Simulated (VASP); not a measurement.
VASP runs on Li (bcc) share one base input (PBE GGA, plane waves, VASP's PBE PAW potentials (set 64)) and change the settings named in each case.

**INCAR**
```
# general
SYSTEM=Li
PREC  =Accurate
ENCUT =520   # plane-wave cut-off (eV)
LREAL =.FALSE.   # projection in real space or not
LASPH =.TRUE.

# electronic loop
EDIFF =1E-6
NELM  =100
ALGO  =Normal

# smearing
ISMEAR=1   # Methfessel-Paxton
SIGMA =0.1   # width (eV)

# functional
GGA   =PE   # PBE

# ions
ISIF  =2   # forces and stress, cell fixed

# output
LWAVE =.FALSE.
LCHARG=.FALSE.
```

### POSCAR
```
Li
1
   -1.7454010000     1.7414060000     1.7238140000
    1.7454010000    -1.7414060000     1.7238140000
    1.7454010000     1.7414060000    -1.7238140000
Li
1
Direct
  0.0000000000   0.0000000000   0.0000000000
```

File KPOINTS:
```
Regular mesh
0
Gamma
 13 13 13
0 0 0
```

POTCAR, in this order: Li_sv (PBE.64 set). Program: vasp_std.

| change | E(σ→0) (eV/atom) | −TS (eV) |
|---|---|---|
| base run | -1.9047 | 0.0000 |
| ISMEAR = 0, NELECT = 2.5, SIGMA = 0.05 | ? | -0.0004 |
| ISMEAR = 0, NELECT = 2.9, SIGMA = 0.05 | -1.9599 | -0.0005 |
| ISMEAR = 0, NELECT = 2.98, SIGMA = 0.05 | ? | -0.0006 |
| ISMEAR = 0, NELECT = 3.02, SIGMA = 0.05 | -1.8927 | -0.0006 |
| ISMEAR = 0, NELECT = 3.1, SIGMA = 0.05 | -1.8435 | -0.0012 |
| ISMEAR = 0, NELECT = 3.5, SIGMA = 0.05 | -1.6004 | -0.0001 |

### Question
Fill in the missing entries.

### Answer

- ISMEAR = 0, NELECT = 2.98, SIGMA = 0.05, E(σ→0) (eV/atom): -1.9164
- ISMEAR = 0, NELECT = 2.5, SIGMA = 0.05, E(σ→0) (eV/atom): -2.1327

Charged cells carry a uniform compensating background. Their total energies depend on the arbitrary zero of the average potential, so the fall in energy as electrons are removed doesn't mean that charged Li is more stable, and the differences aren't ionisation energies.

Left out are runs that ran out of time, are held back, or changed the cell or the kind of run, fixed moments of cells without a moment, rows past the twelfth, gaps on odd meshes, pressures of charged cells and columns that move by less than the noise.

The compound is Li in the bcc structure. The cell was not relaxed at this level, it is distorted from the ideal structure.
